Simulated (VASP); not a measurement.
VASP runs on SnSe (space group Pnma) share one base input (PBE GGA, plane waves, VASP's PBE PAW potentials (set 64)) and change the settings named in each case.

**KPOINTS**
```
Automatic mesh
0
gamma
  1 3 3
0 0 0
```

INCAR:
```
! general
SYSTEM =SnSe
PREC   =Accurate
ENCUT  =300
LREAL  =.FALSE.   ! projection in real space or not
LASPH  =.TRUE.

! electronic loop
EDIFF  =1E-6
NELM   =100
ALGO   =Normal
LMAXMIX=4   ! l cut-off of mixed one-centre charges

! smearing
ISMEAR =0   ! Gaussian
SIGMA  =0.01   ! width (eV)

! functional
GGA    =PE   ! PBE

! ions
ISIF   =2   ! forces and stress, cell fixed

! output
LWAVE  =.FALSE.
LCHARG =.FALSE.
```

### POSCAR
```
SnSe
1
   11.9257440000     0.0000000000     0.0000000000
    0.0000000000     4.2186780000     0.0000000000
    0.0000000000     0.0000000000     4.8062100000
Sn Se
4 4
Direct
  0.6187900000   0.7500000000   0.3765500000
  0.3812100000   0.2500000000   0.6234500000
  0.8812100000   0.2500000000   0.8765500000
  0.1187900000   0.7500000000   0.1234500000
  0.1485500000   0.2500000000   0.5091800000
  0.8514500000   0.7500000000   0.4908200000
  0.3514500000   0.7500000000   0.0091800000
  0.6485500000   0.2500000000   0.9908200000
```

POTCAR, in this order: Sn_d Se (PBE.64 set). Program: vasp_std.

```json
[
 {"change": "base run", "E(σ→0) (eV/atom)": "-4.0468", "pressure (GPa)": "-1.48", "largest force (eV/Å)": "0.396"},
 {"change": "GGA removed, POTCAR Sn_d Se (LDA.64 set)", "E(σ→0) (eV/atom)": "-4.6090", "pressure (GPa)": "-5.05", "largest force (eV/Å)": "0.597"},
 {"change": "GGA_COMPAT = .FALSE., LNONCOLLINEAR = .TRUE., LSORBIT = .TRUE., MAGMOM = 0.0 0.0 0.0 0.0 0.0 0.0 0.0 0.0 0.0 0.0 0.0 0.0 0.0 0.0 0.0 0.0 0.0 0.0 0.0 0.0 0.0 0.0 0.0 0.0, program vasp_ncl", "E(σ→0) (eV/atom)": "-4.0791", "pressure (GPa)": "-1.48", "largest force (eV/Å)": "0.397"},
 {"change": "KPOINTS 1×3×2 Γ-centred mesh", "E(σ→0) (eV/atom)": "-4.0448", "pressure (GPa)": "-1.55", "largest force (eV/Å)": "0.459"}
]
```
 Energies of different potentials or functionals have different zeros.  Unless said otherwise, spin-orbit coupling is left out, though it shifts the bands of the heavy elements here. At 300 eV the pressure can carry a Pulay error.

Left out are runs that ran out of time, are held back, or changed the cell or the kind of run, fixed moments of cells without a moment, rows past the twelfth, gaps on odd meshes, pressures of charged cells and columns that move by less than the noise.

The structure comes from a computed database's SnSe entry (Pnma); how it stands against other phases isn't given here. The cell was not relaxed at this level, forces remain on its atoms, its lattice was scaled by up to 2.5 %.
